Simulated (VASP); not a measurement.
OSZICAR of a VASP run on BeO (wurtzite):

File OSZICAR:
```
       N       E                     dE             d eps       ncg     rms          rms(c)
DAV:   1     0.528061866695E+02    0.52806E+02   -0.90205E+03   880   0.128E+03
DAV:   2    -0.310275162572E+02   -0.83834E+02   -0.78741E+02  1108   0.256E+02
DAV:   3    -0.338241724593E+02   -0.27967E+01   -0.27878E+01  1132   0.500E+01
DAV:   4    -0.338367412050E+02   -0.12569E-01   -0.12566E-01  1028   0.381E+00
DAV:   5    -0.338368153674E+02   -0.74162E-04   -0.74160E-04  1104   0.288E-01    0.905E+00
DAV:   6    -0.315852833693E+02    0.22515E+01   -0.73076E+00   992   0.245E+01    0.291E+00
DAV:   7    -0.315028571983E+02    0.82426E-01   -0.14562E-01  1012   0.366E+00    0.182E+00
DAV:   8    -0.314600298304E+02    0.42827E-01   -0.51455E-02   936   0.245E+00    0.281E-01
DAV:   9    -0.314587795935E+02    0.12502E-02   -0.46681E-03  1104   0.672E-01    0.576E-02
DAV:  10    -0.314588288056E+02   -0.49212E-04   -0.87495E-05  1036   0.948E-02    0.104E-02
DAV:  11    -0.314588282309E+02    0.57474E-06   -0.28902E-06  1096   0.165E-02
   1 F= -.31458828E+02 E0= -.31458828E+02  d E =-.314588E+02
```

### Question
Which electronic solver shows in the log?

### Answer
It is blocked Davidson (ALGO = Normal, or the opening steps of other solvers). The INCAR had ALGO = Normal.

### Question
Can the final energy be trusted as converged?

### Answer
The calculation finished and met its thresholds. It stopped with EDIFF = 1E-6, NELM = 100, NSW = 60 and EDIFFG = -0.02 after 1 ionic step (LDA (Ceperley-Alder, Perdew-Zunger), plane waves, VASP's LDA PAW potentials (set 64)).

The compound is BeO in the wurtzite structure. It was relaxed first. The start is the result of an earlier pass.
